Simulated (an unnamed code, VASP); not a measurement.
**Te2Pt in two plane-wave programs**

Wanted: the spread between two codes on one cell, functional and k mesh. The cell is taken from a series of runs on this material, whose earlier steps may have relaxed, scaled, displaced or heated it; both programs get it as it stands.

Program: the unnamed code. Level of theory: plane waves, with VASP 6.6.1 beside it; LDA. Results are calculated unless marked as measured.

## 1. Starting point

The cell holds 3 atoms: 1 Pt and 2 Te. Its edges and angles: a = 3.977 Å, b = 3.947 Å, c = 30.424 Å, α = 90.0°, β = 90.0°, γ = 120.2°. Vacuum lies along c.

## 2. The unnamed code: zone-centre phonons, LDA, pair 1

The unnamed code runs on its PAW soft_1 files.

Second derivatives magnify differences that forces hide, and they need a tight electronic threshold.

File input.yaml:

```yaml
crystal:
  lattice:
    - [3.9768741803, 0.0, 0.0]
    - [-1.9884370901, 3.4099743245, 0.0]
    - [0.0, 0.0, 30.424]
  atoms:
    - { symbol: Pt, position: [0.0, 0.0, 0.328687878] }
    - { symbol: Te, position: [0.3343753812, 0.6687507624, 0.373495192] }
    - { symbol: Te, position: [0.6656246188, 0.3312492376, 0.283880564] }
  periodic: [true, true, false]
kpoints:
  mp_grid: { grid: [9, 9, 1] }
hamiltonian:
  xc: lda
  pseudopotentials: { kind: paw, paw: { folder: soft_1 }, xc_functional: pbe }
scf:
  occupations: { method: fixed }
output:
  eigenvalues: true
phonons:
  method: dfpt
```

On the command line:

```sh
dft run input.yaml --threads 4 --pin off --max-ram 16384MiB --backend cpu --events-out ev --progress --plain --runs-dir out
```

Numbers of over 12 decimals in the logs are rounded to 6 here.

Output:

```text
Warning: crystal.symmetry: narrowed to the stabiliser of the run's FFT grids — unitary ops 4 → 2. A phonons.method: dfpt run fills in the rows of the dynamical matrix that it does not solve by its symmetry operations, which is exact only for operations that map its FFT grids onto themselves: filled in by any other, the frequencies could depend on the order in which like atoms are typed, or, by more than the grids' own error, on where the crystal sits among the grids' points. Excluded: 2 operations. The run can therefore solve more perturbations, solve them on more k-points, or both, and cost more. [rest of the remark cut]
Engine: dft, aarch64-unknown-linux-gnu
Pseudopotentials: kind: paw
Pseudopotential: Pt, paw, valence charge 18, recommended cutoff 420 eV (normal), soft_1/Pt.paw
Pseudopotential: Te, paw, valence charge 16, recommended cutoff 420 eV (normal), soft_1/Te.paw
Functional definition: SPW92
  exchange = slater_x
  correlation = pw_c
Crystal: 3 atoms, lattice volume = 412.581 Å³
Basis set: ecut = 420 eV, 8161 PW (Γ), exchange–correlation on 54×54×432 points (8 copies of the dense FFT grid, shifted against one another)
Bands: 30, of which v1, the nominal top of the filled ones, is band 25 counted from 1 (24 counted from 0)
Symmetry: 4 space group operations
k-points: 25 of 81 (irreducible under 2 space group operations, time reversal used)
Non-local potential: Pt, projectors of the file, l = 0: 3, l = 1: 2, l = 2: 2, l = 3: 1
Non-local potential: Te, projectors of the file, l = 0: 2, l = 1: 2, l = 2: 2, l = 3: 1
PAW form: soft (Blöchl's): semilocal exchange-correlation on the pseudo side does not see the compensation charge
PAW frozen core: Pt, regenerated for the run's functional, and the local potential with it (the file was generated under x = pbe(κ = 0.804, μ = 0.219515), c = pbe(β = 0.066725))
PAW frozen core: Te, regenerated for the run's functional, and the local potential with it (the file was generated under x = pbe(κ = 0.804, μ = 0.219515), c = pbe(β = 0.066725))
PAW one-centre angular grid: Pt, 590 points (default); XC on 64 Gauss nodes
PAW one-centre angular grid: Te, 590 points (default); XC on 64 Gauss nodes
Initial density: superposition of atomic densities (neutral atoms: chi_scale 0, normalization atom)
Initial wavefunctions: pseudopotential atomic-orbital guess
Functional: x = slater, c = lda
SCF iter   1: F=—  HF=-25902.243263 eV  |F-HF|=—  |Δ(HF+E_count)|=         —  Δρ=2.54e-2  dr2=2.47e0  ethr=3.10e-3  ⟨swp⟩=7.2  Hψ=3603  notcnv=0  defer=73
preconditioner: auto → Resta (q_TF=auto, 1.919 Å⁻¹)  ε∞=2.0  [insulator: Δε(μ)=1.108 eV  Ē_g=8.621 eV  n_scr=48 (ndim 8)  ℏωp=8.6 eV  f_vac=0.773  ε∞_Penn≈2.0  vacuum switching on, ρ_ref=5.4e-3 e/Å³]
SCF iter   2: F=—  HF=-25902.002594 eV  |F-HF|=—  |Δ(HF+E_count)|=   2.41e-1  Δρ=1.39e-2  dr2=1.74e0  ethr=3.10e-3  ⟨swp⟩=4.0  Hψ=1948  notcnv=0  defer=75
SCF iter   3: F=—  HF=-25901.690883 eV  |F-HF|=—  |Δ(HF+E_count)|=   3.12e-1  Δρ=6.70e-3  dr2=9.39e-2  ethr=3.10e-3  ⟨swp⟩=2.9  Hψ=1335  notcnv=0  defer=75
SCF iter   4: F=—  HF=-25901.662844 eV  |F-HF|=—  |Δ(HF+E_count)|=   2.80e-2  Δρ=1.05e-3  dr2=2.50e-3  ethr=1.88e-4  ⟨swp⟩=3.3  Hψ=1381  notcnv=0  defer=75
SCF iter   5: F=—  HF=-25901.662599 eV  |F-HF|=—  |Δ(HF+E_count)|=   2.46e-4  Δρ=2.39e-4  dr2=1.73e-4  ethr=5.01e-6  ⟨swp⟩=3.2  Hψ=1683  notcnv=0  defer=75
SCF iter   6: F=—  HF=-25901.662585 eV  |F-HF|=—  |Δ(HF+E_count)|=   1.39e-5  Δρ=5.37e-5  dr2=2.17e-5  ethr=3.47e-7  ⟨swp⟩=4.4  Hψ=1890  notcnv=0  defer=75
SCF iter   7: F=—  HF=-25901.662592 eV  |F-HF|=—  |Δ(HF+E_count)|=   6.48e-6  Δρ=8.07e-6  dr2=3.24e-7  ethr=4.34e-8  ⟨swp⟩=2.6  Hψ=1107  notcnv=0  defer=75
SCF iter   8: F=—  HF=-25901.662696 eV  |F-HF|=—  |Δ(HF+E_count)|=   1.04e-4  Δρ=2.37e-6  dr2=3.82e-8  ethr=6.48e-10  ⟨swp⟩=3.8  Hψ=1658  notcnv=0  defer=75
SCF iter   9: F=—  HF=-25901.662696 eV  |F-HF|=—  |Δ(HF+E_count)|=   7.15e-9  Δρ=4.73e-7  dr2=1.67e-9  ethr=7.64e-11  ⟨swp⟩=3.4  Hψ=1655  notcnv=0  defer=75
SCF iter  10: F=-25901.662696 eV  HF=-25901.662696 eV  |F-HF|=5.82e-11  |Δ(HF+E_count)|=   1.89e-9  Δρ=5.68e-8  dr2=1.95e-11  ethr=1.00e-12  ⟨swp⟩=29.0  Hψ=8969  notcnv=0
SCF 1 converged in 10 iterations: F = -25901.662696 eV  dr2 = 1.95e-11
  greatest PAW one-centre occupation: 1.000 electrons in one spin orbital (limit 2), on the Pt atom at site 0 (counted from 0), in its partial waves of l = 0
DFPT response loops at Γ: preconditioner auto → none (the input reference at scf.mixing.eps_inf says where Resta's filter doesn't serve); β = 0.50; Broyden in place of MSR1
SCF converged after 10 iterations
Free energy (F): -25901.662696 eV
Harris-Foulkes:  -25901.662696 eV  (|F-HF|=5.82e-11)
Internal energy: -25901.662696 eV  (E = F + TS)
E sigma→0 (E₀):  -25901.662696 eV
Fermi energy:    -4.918019 eV
--- Per-component energies (eV) ---
  E_band       = -1609.323701
  E_kinetic    = 945.853906
  E_local      = -108980.209588  (includes V_loc(G=0)·N_el)
  E_nonlocal   = 353.324344
  E_hartree    = 53835.307951
  E_xc         = -475.778743
  E_vxc        = -477.263445  (∫ρ·V_xc dr)
  E_paw        = -18244.928034  (= ΣΔE_a)
  E_vpaw       = -1121.646516  (= ΣTr[D̂ρ^β])
  E_aug_tail   = 0.001214  (compensation charges beyond the density's cutoff)
  E_ewald      = 46662.945062
  E_core_change = 1.821192  (= ΣΔE_core)
  E_smearing   = -0.000000  (= −TS)
  E_closure    = 0.000000  (closes the sum)
  Σ components = -25901.662696   (vs F -25901.662696, Δ=0.00e0)
--- Band table (eV; the first three rows and the last of 25) ---
  k-point 0: bands = [... 21 lower, -6.9246, -5.6978, -5.0007, -4.9180, -2.4783, -2.4731, -1.0785 (-1.0786°), -0.9518, ... 1 higher]
  k-point 1: bands = [... 21 lower, -7.1726, -5.4795, -5.3586, -5.1264, -3.3746, -2.6870, -0.7026 (-0.7030°), -0.5076, ... 1 higher]
  k-point 2: bands = [... 21 lower, -7.6935, -6.0786, -5.6048, -5.2649, -4.2344, -2.8862, -0.8641 (-0.8641°), -0.1032, ... 1 higher]
  k-point 24: bands = [... 21 lower, -8.0600, -7.1043, -6.8990, -5.7240, -4.1969, -3.3152, -0.2802, 0.2407, ... 1 higher]
  ° read free of the cell's end (the report's vacuum.weakly_bound_levels)
--- Phonons (Γ-DFPT): 9 representative perturbations + reference, on 25 of 81 k-points (Σ response iterations 41) ---
  ASR residual: 1.870e-4 → 0.000e0 eV/Å²; symmetrization residual: 6.541e-5 eV/Å²
  The last average, over the group as it would stand without the narrowing to the FFT grids, took up to 2.210e-5 eV/Å² of the zone centre's force constants
  ASR residual per site (eV/Å²): 1.87e-4 1.05e-4 9.41e-5
  Γ frequencies (cm⁻¹): 0.00 0.00 0.00 133.14 134.23 158.65 182.35 183.23 185.08
  non-analytic LO–TO correction: not included (Born effective charges unavailable; polar crystals: no LO–TO splitting at Γ)
```

Run time: 1.8 min. Hardware: 4 threads of Arm Neoverse V2, shared host; peak memory 1.4 GiB.

In the SCF lines HF is the Harris–Foulkes energy and dr2 the Hartree energy of the density residual, in eV; the loop may stop once dr2 is under the threshold and the program's other checks hold. Hψ counts applications of the Hamiltonian.

(Part 1 of 3 ends here.)

[Lines on the potential files, build, host, timing and source positions are cut from VASP's logs without a mark.]

[Logs are printed without paths, hosts, clocks, repeated set-up lines and the standing remarks that a program may print on its own settings, such as how far it seeks lower states.]

[Hosts, paths, dates, database ids (printed as entryN), source tags and the programs' standing remarks are cut or masked in the printed files.]

[VASP runs that did not converge can be left out without a line of their own.]
